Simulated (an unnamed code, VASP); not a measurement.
Mg8Si4CO18: VASP beside the unnamed code

The input INCAR:

```
SYSTEM = Mg8Si4CO18
  PREC = Accurate
  ENCUT = 520
  EDIFF = 1E-6
  ISMEAR = 0
  SIGMA = 0.02
  LREAL = Auto
  LASPH = .TRUE.
  NELM = 100
  ALGO = Fast
  ISIF = 2
  LWAVE = .FALSE.
  LCHARG = .TRUE.
  LDIPOL = .TRUE.
  IDIPOL = 3
  DIPOL = 0.5 0.5 0.522
  GGA = PE
  LELF = .TRUE.
  LVHAR = .TRUE.
  LVACPOTAV = .TRUE.
  NBANDS = 93
```

Contents of KPOINTS:

```
regular mesh
0
G
  4 3 1
  0 0 0
```

Contents of POSCAR:

```
Mg8Si4CO18
1.0
    4.7560000000      0.0000000000      0.0000000000
    0.0000000000      5.9800000000      0.0000000000
    0.0000000000      0.0000000000     26.6476564000
Mg Si O C
8 4 18 1
Direct
    0.0000000000      0.0000000000      0.4042411099
    0.5062912334      0.0074150059      0.5955589253
    0.0000000000      0.5000000000      0.4042411099
    0.5066660396      0.4943457015      0.5967686744
    0.9965590212      0.2502777095      0.5111542079
    0.4898436350      0.7497888587      0.4887129994
    0.0259127857      0.7546629540      0.6689350718
    0.5085000000      0.2500000000      0.3189773942
    0.4265000000      0.2500000000      0.4402464526
    0.9251843838      0.7499938988      0.5574229163
    0.5735000000      0.7500000000      0.3682357673
    0.0840751288      0.2526075033      0.6343857706
    0.7659000000      0.2500000000      0.4393271672
    0.2657855934      0.7507964342      0.5609052486
    0.2341000000      0.7500000000      0.3691550526
    0.7456886471      0.2475946208      0.6296718269
    0.2318528667      0.2511706730      0.5768896167
    0.7216000000      0.7500000000      0.4245036911
    0.7676797023      0.7510957302      0.6140641673
    0.2784000000      0.2500000000      0.3839785288
    0.2775000000      0.0331000000      0.4667142098
    0.7765152528      0.9690008555      0.5314655322
    0.7225000000      0.5331000000      0.3417680100
    0.2159294042      0.4795713276      0.6597856808
    0.7225000000      0.9669000000      0.3417680100
    0.2244281965      0.0281920162      0.6604449508
    0.2775000000      0.4669000000      0.4667142098
    0.7761522075      0.5306359157      0.5317772894
   -0.2776099744      0.8837289201      0.7234554925
   -0.4290026193      1.2425375798      0.7454535769
   -0.3585923439      1.0671677582      0.7318299957
```

Input for the unnamed code:

```yaml
crystal:
  lattice:
    - [4.756, 0.0, 0.0]
    - [0.0, 5.98, 0.0]
    - [0.0, 0.0, 26.6476564]
  atoms:
    - { symbol: Mg, position: [0.0, 0.0, 0.4042411099] }
    - { symbol: Mg, position: [0.5062912334, 0.0074150059, 0.5955589253] }
    - { symbol: Mg, position: [0.0, 0.5, 0.4042411099] }
    - { symbol: Mg, position: [0.5066660396, 0.4943457015, 0.5967686744] }
    - { symbol: Mg, position: [0.9965590212, 0.2502777095, 0.5111542079] }
    - { symbol: Mg, position: [0.489843635, 0.7497888587, 0.4887129994] }
    - { symbol: Mg, position: [0.0259127857, 0.754662954, 0.6689350718] }
    - { symbol: Mg, position: [0.5085, 0.25, 0.3189773942] }
    - { symbol: Si, position: [0.4265, 0.25, 0.4402464526] }
    - { symbol: Si, position: [0.9251843838, 0.7499938988, 0.5574229163] }
    - { symbol: Si, position: [0.5735, 0.75, 0.3682357673] }
    - { symbol: Si, position: [0.0840751288, 0.2526075033, 0.6343857706] }
    - { symbol: O, position: [0.7659, 0.25, 0.4393271672] }
    - { symbol: O, position: [0.2657855934, 0.7507964342, 0.5609052486] }
    - { symbol: O, position: [0.2341, 0.75, 0.3691550526] }
    - { symbol: O, position: [0.7456886471, 0.2475946208, 0.6296718269] }
    - { symbol: O, position: [0.2318528667, 0.251170673, 0.5768896167] }
    - { symbol: O, position: [0.7216, 0.75, 0.4245036911] }
    - { symbol: O, position: [0.7676797023, 0.7510957302, 0.6140641673] }
    - { symbol: O, position: [0.2784, 0.25, 0.3839785288] }
    - { symbol: O, position: [0.2775, 0.0331, 0.4667142098] }
    - { symbol: O, position: [0.7765152528, 0.9690008555, 0.5314655322] }
    - { symbol: O, position: [0.7225, 0.5331, 0.34176801] }
    - { symbol: O, position: [0.2159294042, 0.4795713276, 0.6597856808] }
    - { symbol: O, position: [0.7225, 0.9669, 0.34176801] }
    - { symbol: O, position: [0.2244281965, 0.0281920162, 0.6604449508] }
    - { symbol: O, position: [0.2775, 0.4669, 0.4667142098] }
    - { symbol: O, position: [0.7761522075, 0.5306359157, 0.5317772894] }
    - { symbol: O, position: [-0.2776099744, 0.8837289201, 0.7234554925] }
    - { symbol: C, position: [-0.3585923439, 1.0671677582, 0.7318299957] }
    - { symbol: O, position: [-0.4290026193, 1.2425375798, 0.7454535769] }
scf:
  occupations: { method: gaussian, width: 0.02 }
output:
  forces: true
hamiltonian:
  xc: pbe
kpoints:
  mp_grid: { grid: [4, 3, 1] }
efield:
  axis: 3
  dipole_correction: true
```

Alike in both runs: task single point; functional PBE; k mesh 4 × 3 × 1; occupations gaussian, width 0.02 eV; no spin polarisation.

|  | VASP | unnamed code |
| --- | --- | --- |
| version | VASP 6.6.1 | unnamed code |
| potentials or method | VASP PAW PBE potentials, release 64 (Mg, Si, O, C) | scalar-relativistic, plane waves, PAW |
| plane-wave cutoff (eV) | 520 | 420 |
| valence electrons in the cell | 144 | 208 |

|  | VASP | unnamed code | unnamed code less VASP |
| --- | --- | --- | --- |
| gap on the k mesh at the Fermi level (eV) | 1.84 | 1.89 | +0.050 |
| least direct gap on the mesh (eV) | 1.94 | 1.99 | +0.047 |
| rms of the force components (eV/Å) | 0.572 | 0.551 | -0.0211 |

The two sets of potentials don't hold the same shells in valence.

Caveats: the standard files for N, O and F lose accuracy on very short bonds. Expect the measured gap to be larger: semilocal functionals such as PBE lack the derivative discontinuity.

Run times:

- unnamed code: 18 s of wall time on 8 threads of an Arm Neoverse V1, started by `dft run input.yaml --threads 8 --pin off --max-ram 12288MiB --backend cpu --events-out ev --progress --plain --runs-dir out`.

Each time is that of a single run on a host shared with other jobs, which can slow it. A run may also have computed things that aren't shown. The unnamed code was a development build. These times show the scale of the cost.
